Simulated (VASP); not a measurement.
The input files of a VASP run:

POSCAR:
```
CoGa
1.0
  2.8800000000   0.0000000000   0.0000000000
  0.0000000000   2.8800000000   0.0000000000
  0.0000000000   0.0000000000   2.8800000000
Ga Co
1 1
Cartesian
  1.4935392000   1.4174755200   1.4604278400
 -0.0535392000   0.0225244800  -0.0204278400
```

File KPOINTS:
```
Automatic mesh
0
Gamma
8 8 8
0 0 0
```

INCAR:
```
SYSTEM = CoGa
PREC = Accurate; ENCUT = 300; LREAL = .False.
LASPH = .True.
EDIFF = 1E-6; NELM = 100; ALGO = Normal
LMAXMIX = 4
ISMEAR = -1; SIGMA = 0.1
GGA = PE
ISIF = 2
LWAVE = .False.; LCHARG = .False.
```

POTCAR, in this order: Ga_d Co (PBE.64 set). Program: vasp_std.

### Question
Translate this PBE calculation to Quantum ESPRESSO's pw.x.

### Answer
One equivalent input (not run):
```
&CONTROL
  calculation = 'scf'
  pseudo_dir = './pseudo'
  outdir = './out'
  tprnfor = .true.
  tstress = .true.
/
&SYSTEM
  ibrav = 0
  nat = 2
  ntyp = 2
  ecutwfc = 96
  occupations = 'smearing'
  smearing = 'fermi-dirac'
  degauss = 0.00735
  input_dft = 'pbe'
/
&ELECTRONS
  conv_thr = 7.3e-08
  electron_maxstep = 100
/
ATOMIC_SPECIES
  Ga 69.723 Ga.upf
  Co 58.933 Co.upf
CELL_PARAMETERS angstrom
     2.8800000    0.0000000    0.0000000
     0.0000000    2.8800000    0.0000000
     0.0000000    0.0000000    2.8800000
ATOMIC_POSITIONS crystal
  Ga   0.5185900  0.4921790  0.5070930
  Co  -0.0185900  0.0078210 -0.0070930
K_POINTS automatic
  8 8 8 0 0 0
```
The two are equivalent in intent, not identical: the potentials are each code's own (VASP's PAW set, PseudoDojo norm-conserving files in pw.x), so ENCUT and ecutwfc are chosen apart and not converted; conv_thr bounds pw.x's estimated SCF error, while EDIFF bounds the energy change between steps.

The structure is a typed CoGa crystal (Pm-3m). The cell was not relaxed at this level, atoms are displaced from their ideal sites.
